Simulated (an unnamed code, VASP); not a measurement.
# Pd (Pd(110)-(2x1) missing row) in two plane-wave programs, part 2 of 2

Aim: how closely do two programs agree when they are given the same cell, functional and k mesh?

VASP 6.6.1 and the unnamed code.

So far: The structure; VASP: band structure, PBE with D3(BJ).

**3. The unnamed code: band structure, PBE with D3(BJ)**

Level of this step: the unnamed code beside VASP: Kohn-Sham DFT, plane waves, PBE with D3(BJ) (unnamed code).

The unnamed code runs on its default PAW (the set named soft_2) files.

The same cell, functional, mesh and smearing now go to the unnamed code, which takes its cutoff from its data sets.

input.yaml reads:

```yaml
crystal:
  lattice:
    - [3.89, 0.0, 0.0]
    - [0.0, 5.5012907576, 0.0]
    - [0.0, 0.0, 22.5012907576]
  atoms:
    - { symbol: Pd, position: [0.0, 0.0, 0.3793434824] }
    - { symbol: Pd, position: [0.0, 0.5, 0.3800747022] }
    - { symbol: Pd, position: [0.5, 0.2524285014, 0.4374730252] }
    - { symbol: Pd, position: [0.5, 0.7475714986, 0.4374730252] }
    - { symbol: Pd, position: [0.0, 0.0, 0.4979052243] }
    - { symbol: Pd, position: [0.0, 0.5, 0.5045710207] }
    - { symbol: Pd, position: [0.5, 0.2541230485, 0.5627589617] }
    - { symbol: Pd, position: [0.5, 0.7458769515, 0.5627589617] }
    - { symbol: Pd, position: [0.0, 0.0, 0.6153977038] }
hamiltonian:
  xc: pbe
  pseudopotentials: { kind: paw }
  dispersion: d3bj
kpoints:
  mp_grid: { grid: [7, 5, 1] }
  band_path:
    path:
      - [0.0, 0.0, 0.0]
      - [0.07692, 0.0, 0.0]
      - [0.15385, 0.0, 0.0]
      - [0.26923, 0.0, 0.0]
      - [0.34615, 0.0, 0.0]
      - [0.42308, 0.0, 0.0]
      - [0.5, 0.0, 0.0]
      - [0.5, 0.07692, 0.0]
      - [0.5, 0.19231, 0.0]
      - [0.5, 0.26923, 0.0]
      - [0.5, 0.34615, 0.0]
      - [0.5, 0.46154, 0.0]
      - [0.5, 0.5, 0.0]
      - [0.42308, 0.5, 0.0]
      - [0.30769, 0.5, 0.0]
      - [0.23077, 0.5, 0.0]
      - [0.11538, 0.5, 0.0]
      - [0.03846, 0.5, 0.0]
      - [0.0, 0.5, 0.0]
      - [0.0, 0.38462, 0.0]
      - [0.0, 0.30769, 0.0]
      - [0.0, 0.23077, 0.0]
      - [0.0, 0.11538, 0.0]
      - [0.0, 0.03846, 0.0]
      - [0.03846, 0.03846, 0.0]
      - [0.11538, 0.11538, 0.0]
      - [0.19231, 0.19231, 0.0]
      - [0.30769, 0.30769, 0.0]
      - [0.38462, 0.38462, 0.0]
      - [0.5, 0.5, 0.0]
    npoints: 1
scf:
  occupations: { method: fermi_dirac, width: 0.1 }
  n_extra_bands: 10
efield:
  axis: 3
  dipole_correction: true
  ramp_width: 0.04
output:
  forces: true
  eigenvalues: true
```

Launch:

```
$ dft run input.yaml --threads 4 --pin off --max-ram 9216MiB --backend cpu --events-out ev --progress --plain --runs-dir out
```

Numbers of over 12 decimals in the logs are rounded to 6 here.

The program printed:

```text
scf.n_extra_bands = 10 over 81 filled bands (N_el = 162.0): the run solves 91 bands
Engine: dft, aarch64-unknown-linux-gnu
Pseudopotentials: kind: paw
Pseudopotential: Pd, paw, valence charge 18, recommended cutoff 420 eV (normal), Pd.paw
Functional definition: PBE
  parameter kappa = 0.804
  parameter beta = 0.066725
  exchange = pbe_x(kappa = kappa, mu = beta*pi^2/3)
  correlation = pbe_c(beta = beta)
Crystal: 9 atoms, lattice volume = 481.528 Å³
Basis set: ecut = 420 eV, 9453 PW (Γ), exchange–correlation on 54×80×320 points (8 copies of the dense FFT grid, shifted against one another)
Bands: 91, of which v1, the nominal top of the filled ones, is band 81 counted from 1 (80 counted from 0)
Symmetry: 4 space group operations
Space group: Pmm2 (ITA 25), of the structure as read, at distance tolerance 7.8e-5 Å
k-points: 12 of 35
Non-local potential: Pd, projectors of the file, l = 0: 2, l = 1: 2, l = 2: 2, l = 3: 1
PAW form: soft (Blöchl's): semilocal exchange-correlation on the pseudo side does not see the compensation charge
PAW one-centre angular grid: Pd, 590 points (default); XC on 64 Gauss nodes
Initial density: superposition of atomic densities (neutral atoms: chi_scale 0, normalization atom), corrected by the library's trained network
Initial wavefunctions: pseudopotential atomic-orbital guess
Functional: x = pbe(κ = 0.804, μ = 0.219515), c = pbe(β = 0.066725)
SCF iter   1: F=—  HF=-62755.191766 eV  |F-HF|=—  |Δ(HF+E_count)|=         —  Δρ=5.87e-3  dr2=5.45e-1  ethr=1.77e-3  p=0.003 e·Å  D=1.07e-3 V/Å  ΔV_dip=-0.02 eV  dr2_dipole=1.65e-2  V_vac-E_F(+/−)=4.59/4.61 eV  ⟨swp⟩=7.2  Hψ=4570  notcnv=0
efield: sawtooth ramp at fractional position 0.9774 (placed from the atoms, in the widest stretch of the axis that holds none; the zero of the levels goes with the place), width 0.0400; the density the first Hamiltonian is built on has a dipole p = 0.003 e·Å; the dipole correction subtracts the counter field D = 1.07e-3 V/Å, which shifts the + side's vacuum level by -0.02 eV against the − side's; the planar-averaged density in the ramp window peaks in size at 3.3e-6 e/Å³
preconditioner: auto → LDOS  [metal: Δε(μ)=0.011 eV  Ē_g=4.663 eV  σ=0.100 eV  W_gap=0.03  n_scr=104 (ndim 8)  ℏωp=16.1 eV  f_vac=0.652  D(μ)=16.82/eV (n_scr^D=136)  β→1.0]
SCF iter   2: F=—  HF=-62755.191414 eV  |F-HF|=—  |Δ(HF+E_count)|=   3.52e-4  Δρ=4.39e-3  dr2=1.12e-1  ethr=3.36e-4  p=0.020 e·Å  D=7.66e-3 V/Å  ΔV_dip=-0.17 eV  dr2_dipole=1.28e-5  V_vac-E_F(+/−)=4.68/4.85 eV  ⟨swp⟩=2.7  Hψ=1817  notcnv=0  defer=3
SCF iter   3: F=—  HF=-62755.177642 eV  |F-HF|=—  |Δ(HF+E_count)|=   1.38e-2  Δρ=1.73e-3  dr2=6.17e-2  ethr=6.93e-5  p=0.014 e·Å  D=5.41e-3 V/Å  ΔV_dip=-0.12 eV  dr2_dipole=6.96e-4  V_vac-E_F(+/−)=4.66/4.78 eV  ⟨swp⟩=2.0  Hψ=1743  notcnv=0  defer=3
SCF iter   4: F=—  HF=-62755.173842 eV  |F-HF|=—  |Δ(HF+E_count)|=   3.80e-3  Δρ=8.76e-4  dr2=5.35e-3  ethr=3.81e-5  p=0.017 e·Å  D=6.30e-3 V/Å  ΔV_dip=-0.14 eV  dr2_dipole=1.01e-5  V_vac-E_F(+/−)=4.68/4.82 eV  ⟨swp⟩=2.5  Hψ=1622  notcnv=0  defer=3
SCF iter   5: F=—  HF=-62755.174020 eV  |F-HF|=—  |Δ(HF+E_count)|=   1.78e-4  Δρ=2.75e-4  dr2=5.53e-4  ethr=3.30e-6  p=0.017 e·Å  D=6.49e-3 V/Å  ΔV_dip=-0.15 eV  dr2_dipole=1.84e-5  V_vac-E_F(+/−)=4.68/4.83 eV  ⟨swp⟩=2.1  Hψ=1560  notcnv=0  defer=3
SCF iter   6: F=—  HF=-62755.174161 eV  |F-HF|=—  |Δ(HF+E_count)|=   1.41e-4  Δρ=9.89e-5  dr2=7.00e-5  ethr=3.41e-7  p=0.017 e·Å  D=6.24e-3 V/Å  ΔV_dip=-0.14 eV  dr2_dipole=4.31e-7  V_vac-E_F(+/−)=4.68/4.82 eV  ⟨swp⟩=2.2  Hψ=1735  notcnv=0  defer=3
SCF iter   7: F=—  HF=-62755.173750 eV  |F-HF|=—  |Δ(HF+E_count)|=   4.11e-4  Δρ=4.55e-5  dr2=2.20e-5  ethr=4.32e-8  p=0.017 e·Å  D=6.28e-3 V/Å  ΔV_dip=-0.14 eV  dr2_dipole=1.78e-7  V_vac-E_F(+/−)=4.68/4.82 eV  ⟨swp⟩=2.3  Hψ=1569  notcnv=0  defer=2
SCF iter   8: F=—  HF=-62755.173754 eV  |F-HF|=—  |Δ(HF+E_count)|=   3.36e-6  Δρ=2.31e-5  dr2=4.75e-6  ethr=1.36e-8  p=0.017 e·Å  D=6.25e-3 V/Å  ΔV_dip=-0.14 eV  dr2_dipole=6.90e-8  V_vac-E_F(+/−)=4.68/4.82 eV  ⟨swp⟩=1.0  Hψ=1106  notcnv=0  defer=2
SCF iter   9: F=—  HF=-62755.173755 eV  |F-HF|=—  |Δ(HF+E_count)|=   1.31e-6  Δρ=7.18e-6  dr2=5.70e-7  ethr=2.93e-9  p=0.017 e·Å  D=6.23e-3 V/Å  ΔV_dip=-0.14 eV  dr2_dipole=6.90e-8  V_vac-E_F(+/−)=4.68/4.82 eV  ⟨swp⟩=2.0  Hψ=1294  notcnv=0  defer=2
SCF iter  10: F=-62755.173755 eV  HF=-62755.173755 eV  |F-HF|=7.18e-8  |Δ(HF+E_count)|=   2.58e-7  Δρ=2.44e-6  dr2=5.14e-8  ethr=6.17e-11  p=0.017 e·Å  D=6.24e-3 V/Å  ΔV_dip=-0.14 eV  dr2_dipole=6.43e-9  V_vac-E_F(+/−)=4.68/4.82 eV  ⟨swp⟩=8.4  Hψ=4849  notcnv=0
SCF 1 converged in 10 iterations: F = -62755.173755 eV  dr2 = 5.14e-8
  greatest PAW one-centre occupation: 0.999 electrons in one spin orbital (limit 2), on the Pd atom at site 8 (counted from 0), in its partial waves of l = 0
NSCF: frozen V_eff on 30 k-points
efield: sawtooth ramp at fractional position 0.9774 (kept from the solve that this one continues, or follows in the run), width 0.0400; the density the first Hamiltonian is built on has a dipole p = 0.017 e·Å; the dipole correction subtracts the counter field D = 6.24e-3 V/Å, which shifts the + side's vacuum level by -0.14 eV against the − side's; the planar-averaged density in the ramp window peaks in size at 2.8e-6 e/Å³
SCF converged after 10 iterations
Free energy (F): -62755.173755 eV
Harris-Foulkes:  -62755.173755 eV  (|F-HF|=7.18e-8)
Internal energy: -62754.614484 eV  (E = F + TS)
E sigma→0 (E₀):  -62754.894120 eV
Entropy (-TS):   -0.559272 eV (-62.141 meV/atom)
Fermi energy:    2.002552 eV
Dipole field:    D = 0.006305 V/Å  (p = 0.016778 e·Å, saw-weighted, corrected)
Work function:   Φ+ = 4.6788 eV   Φ− = 4.8207 eV
Levels:          The Fermi level and band energies are counted from a zero that moves with the ramp; work functions are not
--- Per-component energies (eV) ---
  E_band       = -4059.262936
  E_kinetic    = 4622.618664
  E_local      = -234273.039826  (includes V_loc(G=0)·N_el)
  E_nonlocal   = 1960.115377
  E_hartree    = 114248.552030
  E_xc         = -1511.119291
  E_vxc        = -1894.621481  (∫ρ·V_xc dr)
  E_paw        = -33756.368154  (= ΣΔE_a)
  E_vpaw       = -2971.688173  (= ΣTr[D̂ρ^β])
  E_aug_tail   = 0.001919  (compensation charges beyond the density's cutoff)
  E_efield     = 0.000053  (sawtooth field / dipole correction)
  E_vefield    = 0.251841  (∫n·V_field dr)
  E_ewald      = 85958.394112
  E_disp       = -3.769368  (pairwise vdW)
  E_smearing   = -0.559272  (= −TS)
  E_closure    = 0.000000  (closes the sum)
  Σ components = -62755.173755   (vs F -62755.173755, Δ=0.00e0)
--- Forces (eV/Å), atoms counted from 1 ---
  atom   1  Pd     0.00000000     0.00000000    -0.05011576
  atom   2  Pd     0.00000000     0.00000000     0.01708970
  atom   3  Pd     0.00000000    -0.00350380    -0.01027995
  atom   4  Pd     0.00000000     0.00350380    -0.01027995
  atom   5  Pd     0.00000000     0.00000000    -0.00927966
  atom   6  Pd     0.00000000     0.00000000     0.00342211
  atom   7  Pd     0.00000000     0.00659599     0.00534818
  atom   8  Pd     0.00000000    -0.00659599     0.00534818
  atom   9  Pd     0.00000000     0.00000000     0.04870003
  max |Σ_I F_I| component: 4.71e-5 eV/Å
--- Band table (eV; the first three rows and the last of 12) ---
  k-point 0: bands = [... 77 lower, 1.8132, 1.8596, 1.9255, 2.0314, 2.1937, 2.4671, 2.6299, 4.5416, ... 6 higher]
  k-point 1: bands = [... 77 lower, 1.7507, 1.8432, 1.9213, 2.0416, 2.1157, 2.3925, 2.6667, 2.8195, ... 6 higher]
  k-point 2: bands = [... 77 lower, 1.5928, 1.6857, 1.7266, 1.8626, 1.9373, 1.9964, 2.1612, 2.3848, ... 6 higher]
  k-point 11: bands = [... 77 lower, 1.4803, 1.5329, 1.5793, 1.8548, 2.0848, 2.5823, 3.2480, 3.6215, ... 6 higher]
```

Elapsed: 71 s, on 4 threads of Arm Neoverse N1, shared host; peak memory 1.5 GiB; 4.6 min of CPU time.

In the SCF lines HF is the Harris–Foulkes energy and dr2 the Hartree energy of the density residual, in eV; the loop may stop once dr2 is under the threshold and the program's other checks hold. Hψ counts applications of the Hamiltonian.

**4. Side by side**

Known differences besides the PAW data sets themselves: the data sets hold 162 valence electrons in the unnamed code (default PAW (the set named soft_2) files) and 90 in VASP; the cutoff is 420 eV in the unnamed code and 300 eV in VASP (PREC = Normal); VASP leaves aspherical gradient terms in its spheres out (LASPH is not set), the unnamed code keeps them. Total energies have different zeros and are not compared.

Compared:

```tsv
quantity	unnamed code	VASP	difference
work function, lower of the two faces (eV)	4.68	4.67	0.00
work function, higher of the two faces (eV)	4.82	4.82	0.00
```

At this near-relaxed geometry the largest component of a force difference is 33 meV/Å. Levels from 3 eV below to 2 eV above the Fermi level differ by 4 meV r.m.s. and 9 meV at most; each VASP level is matched to the nearest of the unnamed code, which flatters the figure a little.

**5. What came out**

```
r.m.s. difference of levels near the Fermi level (band structure, PBE with D3(BJ)) : 4.4 meV
r.m.s. force difference (band structure, PBE with D3(BJ))                          : 9.1 meV/Å
```

In words: The r.m.s. force difference is 9.1 meV/Å (band structure, PBE with D3(BJ)), within the 12 meV/Å picked in this series as the mark of a large difference. Differences of this kind measure data sets and numerical settings, not the functional's error against experiment.

[Lines on the potential files, build, host, timing and source positions are cut from VASP's logs without a mark.]

[Logs are printed without paths, hosts, clocks, repeated set-up lines and the standing remarks that a program may print on its own settings, such as how far it seeks lower states.]

[Hosts, paths, dates, database ids (printed as entryN), source tags and the programs' standing remarks are cut or masked in the printed files.]
